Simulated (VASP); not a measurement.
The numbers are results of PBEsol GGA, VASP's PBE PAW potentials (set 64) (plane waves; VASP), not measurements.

VASP input:

**KPOINTS**
```
Automatic mesh
0
Gamma
8 8 8
0 0 0
```

POSCAR:
```
Sr
1
    0.0000000000     2.8660907991     2.8660907991
    2.9547327825     0.0000000000     2.8660907991
    2.9547327825     2.8660907991     0.0000000000
Sr
1
Direct
  0.0000000000   0.0000000000   0.0000000000
```

### INCAR
```
ALGO  =  Normal
EDIFF  =  1E-7
ENCUT  =  480
GGA  =  PS
ISIF  =  2
ISMEAR  =  0
LASPH  =  T
LCHARG  =  F
LMAXMIX  =  4
LREAL  =  F
LWAVE  =  F
NELM  =  100
PREC  =  Accurate
SIGMA  =  0.05
SYSTEM  =  Sr
```

POTCAR, in this order: Sr_sv (PBE.64 set). Program: vasp_std.

Problem. Estimate the energy per atom (σ→0).

Solution. 
energy per atom (σ→0): -1.837 eV/atom

### OSZICAR
```
...
DAV:   7    -0.183712763051E+01    0.30834E-02   -0.11260E-02  1695   0.132E+00    0.223E-01
DAV:   8    -0.183711382268E+01    0.13808E-04   -0.50981E-04  1400   0.163E-01    0.626E-02
DAV:   9    -0.183713174455E+01   -0.17922E-04   -0.51741E-05  1620   0.505E-02    0.325E-02
DAV:  10    -0.183713444119E+01   -0.26966E-05   -0.68547E-06  1410   0.234E-02    0.870E-03
DAV:  11    -0.183713400908E+01    0.43211E-06   -0.41297E-07  1513   0.555E-03    0.173E-03
DAV:  12    -0.183713386155E+01    0.14753E-06   -0.50281E-08   764   0.119E-03    0.164E-03
DAV:  13    -0.183713385717E+01    0.43779E-08   -0.18492E-08   661   0.102E-03
   1 F= -.18371339E+01 E0= -.18369314E+01  d E =-.404875E-03
```

The compound is Sr in the fcc structure. This cell was strained or had an atom moved on purpose.
